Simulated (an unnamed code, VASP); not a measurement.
## Si2Ni (NiSi2 strained to the junction's net) in two plane-wave programs

Aim: how closely do two programs agree when they are given the same cell, functional and k mesh? Of the first pair: The structure shown is the start of the unnamed-code relaxation below; VASP solves that cell, so the two are compared at the walk's first step.

Main program and level: unnamed code; plane waves, with VASP 6.6.1 beside it; PBE.

## Step 1: Set-up

The structure is cubic, space group Fm-3m (No. 225). The conventional cell has a = 5.430 Å, b = 5.430 Å, c = 5.430 Å, α = 90.00°, β = 90.00°, γ = 90.00°. Nearest to Si lie 4 Ni at 2.35 Å. Ni has 8 Si at 2.35 Å nearest. Farther neighbours are not listed.

As a file:

```cif
data_structure
_symmetry_space_group_name_H-M 'Fm-3m'
_symmetry_Int_Tables_number 225
_cell_length_a 5.4303
_cell_length_b 5.4303
_cell_length_c 5.4303
_cell_angle_alpha 90.000
_cell_angle_beta 90.000
_cell_angle_gamma 90.000
_cell_volume 160.13
loop_
_atom_site_label
_atom_site_type_symbol
_atom_site_symmetry_multiplicity
_atom_site_Wyckoff_symbol
_atom_site_fract_x
_atom_site_fract_y
_atom_site_fract_z
_atom_site_occupancy
Si1 Si 8 c 0.25000 0.25000 0.25000 1
Ni1 Ni 4 b 0.50000 0.50000 0.50000 1
```

## Step 2: unnamed code: relaxation, PBE

The unnamed code runs on its default PAW (the set named soft_2) files.

The two programs are compared at the cell with which this relaxation starts, whose forces are those of its first step.

The input, input.yaml:

```yaml
crystal:
  lattice:
    - [3.84, 0.0, 0.0]
    - [-1.92, 3.3255375505, 0.0]
    - [0.0, 0.0, 9.4043325761]
  atoms:
    - { symbol: Si, position: [0.0, 0.0, 0.0] }
    - { symbol: Ni, position: [0.3333333333, 0.6666666667, 0.0833333333] }
    - { symbol: Si, position: [0.6666666667, 0.3333333333, 0.1666666667] }
    - { symbol: Si, position: [0.3333333333, 0.6666666667, 0.3333333333] }
    - { symbol: Ni, position: [0.6666666667, 0.3333333333, 0.4166666667] }
    - { symbol: Si, position: [0.0, 0.0, 0.5] }
    - { symbol: Si, position: [0.6666666667, 0.3333333333, 0.6666666667] }
    - { symbol: Ni, position: [0.0, 0.0, 0.75] }
    - { symbol: Si, position: [0.3333333333, 0.6666666667, 0.8333333333] }
kpoints:
  mp_grid: { grid: [12, 12, 3] }
scf:
  occupations: { method: fermi_dirac, width: 0.1 }
  max_iter: 150
hamiltonian:
  xc: pbe
relax:
  f_tol: 0.01
  max_steps: 40
  cell: { fix: [a, b, angles] }
```

On the command line:

```bash
> dft run input.yaml --threads 8 --pin off --max-ram 24576MiB --backend cpu --events-out ev --progress --plain --runs-dir out
```

Numbers of over 12 decimals in the logs are rounded to 6 here.

What it wrote:

```text
Engine: dft, x86_64-unknown-linux-gnu
Pseudopotentials: kind: paw
Pseudopotential: Si, paw, valence charge 4, recommended cutoff 420 eV (normal), Si.paw
Pseudopotential: Ni, paw, valence charge 18, recommended cutoff 420 eV (normal), Ni.paw
Functional definition: PBE
  parameter kappa = 0.804
  parameter beta = 0.066725
  exchange = pbe_x(kappa = kappa, mu = beta*pi^2/3)
  correlation = pbe_c(beta = beta)
Crystal: 9 atoms, lattice volume = 120.094 Å³
Basis set: ecut = 420 eV, 2287 PW (Γ), exchange–correlation on 54×54×128 points (8 copies of the dense FFT grid, shifted against one another)
Bands: 48, of which v1, the nominal top of the filled ones, is band 39 counted from 1 (38 counted from 0)
Symmetry: 36 space group operations
Space group: R-3m (ITA 166), of the structure as read, at distance tolerance 4.9e-5 Å
k-points: 50 of 432
Non-local potential: Si, projectors of the file, l = 0: 2, l = 1: 2, l = 2: 2
Non-local potential: Ni, projectors of the file, l = 0: 3, l = 1: 2, l = 2: 3, l = 3: 1
PAW form: soft (Blöchl's): semilocal exchange-correlation on the pseudo side does not see the compensation charge
PAW one-centre angular grid: Si, 110 points (default); XC on 64 Gauss nodes
PAW one-centre angular grid: Ni, 590 points (default); XC on 64 Gauss nodes
Initial density: superposition of atomic densities (neutral atoms: chi_scale 0, normalization atom), corrected by the library's trained network
Initial wavefunctions: pseudopotential atomic-orbital guess
Functional: x = pbe(κ = 0.804, μ = 0.219515), c = pbe(β = 0.066725)
SCF iter   1: F=—  HF=-21337.252623 eV  |F-HF|=—  |Δ(HF+E_count)|=         —  Δρ=1.04e-2  dr2=9.32e-2  ethr=1.77e-3  ⟨swp⟩=7.7  Hψ=10336  notcnv=0  defer=3
preconditioner: auto → Kerker (q_TF=auto, 2.539 Å⁻¹)  [metal: Δε(μ)=0.023 eV  Ē_g=7.331 eV  σ=0.100 eV  W_gap=0.06  n_scr=36 (ndim 8)  ℏωp=24.9 eV  f_vac=0.000  D(μ)=2.76/eV (n_scr^D=24)]
SCF iter   2: F=—  HF=-21337.243994 eV  |F-HF|=—  |Δ(HF+E_count)|=   8.63e-3  Δρ=4.22e-3  dr2=1.86e-2  ethr=1.19e-4  ⟨swp⟩=2.0  Hψ=3009  notcnv=0  defer=3
SCF iter   3: F=—  HF=-21337.242059 eV  |F-HF|=—  |Δ(HF+E_count)|=   1.93e-3  Δρ=5.37e-4  dr2=2.74e-4  ethr=2.38e-5  ⟨swp⟩=1.3  Hψ=2550  notcnv=0  defer=4
SCF iter   4: F=—  HF=-21337.242211 eV  |F-HF|=—  |Δ(HF+E_count)|=   1.52e-4  Δρ=1.99e-4  dr2=6.31e-5  ethr=3.51e-7  ⟨swp⟩=2.1  Hψ=4300  notcnv=0  defer=4
SCF iter   5: F=—  HF=-21337.242202 eV  |F-HF|=—  |Δ(HF+E_count)|=   8.60e-6  Δρ=2.08e-4  dr2=3.77e-5  ethr=8.09e-8  ⟨swp⟩=2.0  Hψ=3766  notcnv=0  defer=4
SCF iter   6: F=—  HF=-21337.242205 eV  |F-HF|=—  |Δ(HF+E_count)|=   2.70e-6  Δρ=7.05e-5  dr2=5.38e-6  ethr=4.83e-8  ⟨swp⟩=2.0  Hψ=3339  notcnv=0  defer=4
SCF iter   7: F=—  HF=-21337.242206 eV  |F-HF|=—  |Δ(HF+E_count)|=   1.71e-6  Δρ=1.17e-5  dr2=2.37e-7  ethr=6.89e-9  ⟨swp⟩=2.0  Hψ=3258  notcnv=0  defer=4
SCF iter   8: F=-21337.242207 eV  HF=-21337.242207 eV  |F-HF|=2.44e-9  |Δ(HF+E_count)|=   1.48e-7  Δρ=2.72e-6  dr2=1.45e-8  ethr=1.28e-10  ⟨swp⟩=4.1  Hψ=8490  notcnv=0
SCF 1 converged in 8 iterations: F = -21337.242207 eV  dr2 = 1.45e-8
  greatest PAW one-centre occupation: 1.000 electrons in one spin orbital (limit 2), on the Ni atom at site 7 (counted from 0), in its partial waves of l = 1
relax step   1: F+E_penalty+E_count = -21337.24220659 eV  Δ(F+E_penalty+E_count) = +0.000e0 eV  max|allowed force component| = 3.279e-2 eV/Å  Δτ_max = 0.0000 Å  P = +1.161 GPa  Ω = 120.094 Å³  fix = [a, b, alpha, beta, gamma]  reactions: a +0.713, b +0.713 GPa  (8 SCF iters, dr2 threshold 1.00e-7 eV, accepted)
[...]
relax step   2: F+E_penalty+E_count = -21337.24815675 eV  Δ(F+E_penalty+E_count) = -5.950e-3 eV  max|allowed force component| = 1.990e-2 eV/Å  Δτ_max = 0.0049 Å  P = +0.465 GPa  Ω = 120.669 Å³  energy of the carried Pulay correction = -1.587e-4 eV  fix = [a, b, alpha, beta, gamma]  reactions: a +0.236, b +0.236 GPa  (6 SCF iters, dr2 threshold 9.00e-7 eV, accepted)
[...]
relax step   3: F+E_penalty+E_count = -21337.24976079 eV  Δ(F+E_penalty+E_count) = -1.604e-3 eV  max|allowed force component| = 1.782e-3 eV/Å  Δτ_max = 0.0049 Å  P = -0.119 GPa  Ω = 121.165 Å³  energy of the carried Pulay correction = -2.952e-4 eV  fix = [a, b, alpha, beta, gamma]  reactions: a -0.178, b -0.178 GPa  (6 SCF iters, dr2 threshold 9.00e-7 eV, accepted)
[...]
relax step   4: F+E_penalty+E_count = -21337.25007692 eV  Δ(F+E_penalty+E_count) = -3.161e-4 eV  max|allowed force component| = 1.819e-3 eV/Å  Δτ_max = 0.0000 Å  P = -0.118 GPa  Ω = 121.165 Å³  fix = [a, b, alpha, beta, gamma]  reactions: a -0.178, b -0.178 GPa  stress off target by 2.65e-3 GPa on what of the cell is left free  SCF on the basis re-selected at this cell (its energy is not comparable with the rows above)  (6 SCF iters)
basis re-selected at this cell: Δ(F+E_penalty+E_count) = -3.161e-4 eV, ΔP = +0.001 GPa vs the last step (what re-selecting the basis moved, of the pressure what is left beyond the Pulay correction that the steps carried, after the strain that the cell walked since its last selection, with what the two solves' SCF thresholds leave and, on support functions, any second-order correction that the steps lacked; it is no m [...]
SCF converged after 6 iterations
Free energy (F): -21337.250077 eV
Harris-Foulkes:  -21337.250077 eV  (|F-HF|=7.28e-12)
Internal energy: -21337.161385 eV  (E = F + TS)
E sigma→0 (E₀):  -21337.205731 eV
Entropy (-TS):   -0.088692 eV (-9.855 meV/atom)
Fermi energy:    12.854145 eV
--- Per-component energies (eV) ---
  E_band       = -1054.656557
  E_kinetic    = 1107.518585
  E_local      = -14804.914070  (includes V_loc(G=0)·N_el)
  E_nonlocal   = 2038.793481
  E_hartree    = 6399.499202
  E_xc         = -596.351412
  E_vxc        = -623.499590  (∫ρ·V_xc dr)
  E_paw        = -7954.306847  (= ΣΔE_a)
  E_vpaw       = -1571.555134  (= ΣTr[D̂ρ^β])
  E_aug_tail   = 0.001692  (compensation charges beyond the density's cutoff)
  E_ewald      = -7527.402015
  E_smearing   = -0.088692  (= −TS)
  E_closure    = -0.000000  (closes the sum)
  Σ components = -21337.250077   (vs F -21337.250077, Δ=0.00e0)
--- Forces (eV/Å), atoms counted from 1 ---
  atom   1  Si    -0.00000000    -0.00000000    -0.00181871
  atom   2  Ni     0.00000000     0.00000000     0.00000000
  atom   3  Si    -0.00000000     0.00000000     0.00181871
  atom   4  Si    -0.00000000    -0.00000000    -0.00181871
  atom   5  Ni     0.00000000     0.00000000    -0.00000000
  atom   6  Si     0.00000000     0.00000000     0.00181871
  atom   7  Si     0.00000000    -0.00000000    -0.00181871
  atom   8  Ni    -0.00000000    -0.00000000     0.00000000
  atom   9  Si     0.00000000     0.00000000     0.00181871
  max |Σ_I F_I| component: 3.39e-17 eV/Å
--- Stress (GPa, compression-positive) ---
       -0.177885       0.000000       0.000000
       -0.000000      -0.177885       0.000000
        0.000000       0.000000       0.002655
  P = ⅓ Tr σ = -0.1177 GPa (-1.177 kbar)
--- Relaxed structure (3 steps of the walk, 3 accepted, 1 SCFs on fresh bases) ---
  F+E_penalty+E_count = -21337.25007692 eV   max|allowed force component| = 1.819e-3 eV/Å   (the final SCF, on the basis selected at the relaxed cell)
  cell:  # Å, volume = 121.1654 Å³
    - [3.840000, 0, 0]
    - [-1.920000, 3.325538, 0]
    - [0, 0, 9.488240]
  atoms:
    - { symbol: Si, position: [0, 0, -0.00103581] }
    - { symbol: Ni, position: [0.333333, 0.666667, 0.083333] }
    - { symbol: Si, position: [0.666667, 0.333333, 0.167702] }
    - { symbol: Si, position: [0.333333, 0.666667, 0.332298] }
    - { symbol: Ni, position: [0.666667, 0.333333, 0.416667] }
    - { symbol: Si, position: [0, 0, 0.501036] }
    - { symbol: Si, position: [0.666667, 0.333333, 0.665631] }
    - { symbol: Ni, position: [0, 0, 0.750000] }
    - { symbol: Si, position: [0.333333, 0.666667, 0.834369] }
```

Elapsed: 8 s, on 8 threads of Intel Xeon 6975P-C (Granite Rapids), shared host; peak memory 0.79 GiB.

## Step 3: VASP: single point, PBE, start cell, pair 1

The same cell, functional, mesh and smearing now go to VASP, with its own data sets.

Lines of VASP's logs that name or quote its potential files are left out.

The input, INCAR:

```
SYSTEM = Si2Ni
PREC = Accurate
ENCUT = 520
EDIFF = 1E-06
NELM = 120
ISMEAR = -1
SIGMA = 0.1
LREAL = .FALSE.
ALGO = Normal
GGA = PE
NBANDS = 36
LASPH = .TRUE.
LORBIT = 11
LWAVE = .FALSE.
LCHARG = .FALSE.
ISIF = 2
GGA_COMPAT = .FALSE.
KPAR = 2
```

The input, POSCAR:

```
Si2Ni
1.0
    3.8400000000      0.0000000000      0.0000000000
   -1.9200000000      3.3255380000      0.0000000000
    0.0000000000      0.0000000000      9.4043330000
Si Ni
6 3
Direct
    0.0000000000      0.0000000000      0.0000000000
    0.6666667168      0.3333334336      0.1666666844
    0.3333332832      0.6666665664      0.3333333688
    0.0000000000      0.0000000000      0.4999999468
    0.6666667168      0.3333334336      0.6666666312
    0.3333332832      0.6666665664      0.8333333156
    0.3333332832      0.6666665664      0.0833332890
    0.6666667168      0.3333334336      0.4166666578
    0.0000000000      0.0000000000      0.7499999202
```

The input, KPOINTS:

```
Automatic mesh
0
Gamma
12 12 3
0 0 0
```

The projector-augmented-wave data sets are Si and Ni (PBE family, release 64).

On the command line:

```bash
> mpirun -np 2 vasp_std
```

What it wrote:

```text
[banner, memory and clock lines left out]
running    2 mpi-ranks, on    1 nodes
 distrk:  each k-point on    1 cores,    2 groups
 distr:  one band on    1 cores,    1 groups

 POSCAR found type information on POSCAR SiNi
 POSCAR found :  2 types and       9 ions
 LDA part: xc-table for (Slater+PW92), standard interpolation
 POSCAR, INCAR and KPOINTS ok, starting setup
 FFT: planning ... GRIDC
 FFT: planning ... GRID_SOFT
 FFT: planning ... GRID
 WAVECAR not read
 entering main loop
       N       E                     dE             d eps       ncg     rms          rms(c)
DAV:   1     0.332704796208E+03    0.33270E+03   -0.22781E+04  3600   0.157E+03
DAV:   2    -0.279037798406E+02   -0.36061E+03   -0.34721E+03  3604   0.344E+02
DAV:   3    -0.569782385391E+02   -0.29074E+02   -0.27900E+02  4248   0.109E+02
DAV:   4    -0.581657112874E+02   -0.11875E+01   -0.11743E+01  4524   0.204E+01
DAV:   5    -0.582041607022E+02   -0.38449E-01   -0.38401E-01  4716   0.374E+00    0.281E+01
DAV:   6    -0.719278307910E+02   -0.13724E+02   -0.17566E+02  4564   0.198E+02    0.439E+01
DAV:   7    -0.531722784889E+02    0.18756E+02   -0.44224E+01  4336   0.114E+02    0.108E+01
DAV:   8    -0.523899513421E+02    0.78233E+00   -0.15207E+01  5428   0.488E+01    0.661E+00
DAV:   9    -0.521389700639E+02    0.25098E+00   -0.22014E+00  5096   0.183E+01    0.162E+00
DAV:  10    -0.521413559282E+02   -0.23859E-02   -0.48139E-02  4604   0.211E+00    0.955E-01
DAV:  11    -0.521386767763E+02    0.26792E-02   -0.97889E-03  4112   0.455E-01    0.465E-01
DAV:  12    -0.521382938531E+02    0.38292E-03   -0.34475E-03  4676   0.849E-01    0.183E-01
DAV:  13    -0.521382330307E+02    0.60822E-04   -0.54050E-04  4568   0.371E-01    0.248E-02
DAV:  14    -0.521382375998E+02   -0.45690E-05   -0.59661E-05  4852   0.772E-02    0.244E-02
DAV:  15    -0.521382382192E+02   -0.61939E-06   -0.39203E-06  3896   0.140E-02
   1 F= -.52138238E+02 E0= -.52093177E+02  d E =-.901216E-01
```

(Continued in part 2 of 2.)

[Lines on the potential files, build, host, timing and source positions are cut from VASP's logs without a mark.]

[Logs are printed without paths, hosts, clocks, repeated set-up lines and the standing remarks that a program may print on its own settings, such as how far it seeks lower states.]

[Hosts, paths, dates, database ids (printed as entryN), source tags and the programs' standing remarks are cut or masked in the printed files.]

[VASP runs that did not converge can be left out without a line of their own.]
